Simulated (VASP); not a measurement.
# CH₂BrF, molecular dynamics at constant energy: which settings are enough?

CH₂BrF, molecule in box, 5 atoms in the cell. PBE, molecular dynamics; PAW potentials F, C, Br, H (PBE set). VASP 6.6.1.

Wanted: spread of the conserved energy within 0.5 meV/atom.

Ensemble: NVE; Starting temperature (K): 300; Hydrogen mass (amu): natural.

POSCAR:
```
H2CBrF
1.0
   12.0000000000      0.0000000000      0.0000000000
    0.0000000000     11.0000000000      0.0000000000
    0.0000000000      0.0000000000     11.0000000000
F C Br H
1 1 1 2
Direct
    0.5890416700      0.5875590900      0.5079363600
    0.5443000000      0.4750681800      0.5000818200
    0.4030583300      0.4799954500      0.4153727300
    0.5991083300      0.4162590900      0.4476272700
    0.5276583300      0.4400863600      0.5908090900
```

## Time step (fs)

| Time step (fs) | Spread of the conserved energy (meV/atom) | Time (s) |
|---|---|---|
| 3 | 92.84 | 61 |
| 2 | 1.54 | 70 |
| 1.5 | 0.59 | 73 |
| 1 | 0.25 | 77 |
| 0.75 | 0.12 | 87 |
| 0.5 | 0.05 | 134 |
| 0.25 (reference) | 0.01 | 215 |

Chosen: 1, the loosest value from which every tighter one stays within the tolerance.

## All choices together

| Input | Spread of the conserved energy (meV/atom) | Time (s) |
|---|---|---|
| chosen settings | 0.25 | 77 |
| reference settings throughout | 0.01 | 215 |

The tolerance is met.

## The input

INCAR:
```
SYSTEM = H2CBrF
GGA = PE ; PREC = Normal
ENCUT = 400 ; EDIFF = 1E-6
NELMIN = 4 ; NELM = 60
ALGO = Normal ; LREAL = Auto
LASPH = .True. ; ISMEAR = 0
SIGMA = 0.05 ; ISYM = 0
LWAVE = .False. ; LCHARG = .False.
IBRION = 0 ; NSW = 40
POTIM = 1.0 ; TEBEG = 300
MDALGO = 1 ; ANDERSEN_PROB = 0.0
ISIF = 0 ; RANDOM_SEED = 704063 0 0
NCORE = 4
```

KPOINTS:
```
k-points
0
Gamma
  1 1 1
```

Commands:
```
cat potpaw_PBE.64/F/POTCAR potpaw_PBE.64/C/POTCAR potpaw_PBE.64/Br/POTCAR potpaw_PBE.64/H/POTCAR > POTCAR
mpirun -np 4 vasp_gam > vasp.out
```

Limits: 40 fs of 5 atoms are too short for converged averages; so short a run can't show a slow drift of the energy.

The chosen input took VASP 6.6.1 77 s on 4 cores (AMD EPYC 9R45 (Zen 5)), a shared host.

## An input that fails: time step far too long

It runs to its end, but against the unchanged starting input it is off by 1.4e5 meV/atom in the spread of the conserved energy.

Changes against the starting input:
```
- NSW = 80
- POTIM = 0.5
+ NSW = 20
+ POTIM = 5
```
